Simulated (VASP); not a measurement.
Energy against volume of Be₂C (antifluorite). Level of theory: PW91 GGA, VASP's PBE PAW potentials (set 64) (plane waves; VASP). Numerical set-up: 520 eV cut-off, 9×9×9 Γ-centred mesh, Gaussian smearing of 0.050 eV, potentials Be C.

| V (Å³/atom) | E (eV/atom) |
|---|---|
| 6.351 | -5.80603 |
| 6.553 | -5.81947 |
| 6.756 | -5.82404 |
| 6.959 | -5.82086 |

### Question
Fit these four points and predict the energy of the run at 7.161 Å³/atom.

### Answer
A cubic in V^(−2/3), the third-order Birch-Murnaghan form, passes through the four points with V0 = 6.77 Å³/atom and B0 = 202 GPa, and gives -5.8110 eV/atom there. The run gave -5.8109 eV/atom, +0.1 meV/atom from the fit; all five points give B0 = 202 GPa.

The compound is Be2C in the antifluorite structure. It was relaxed first.
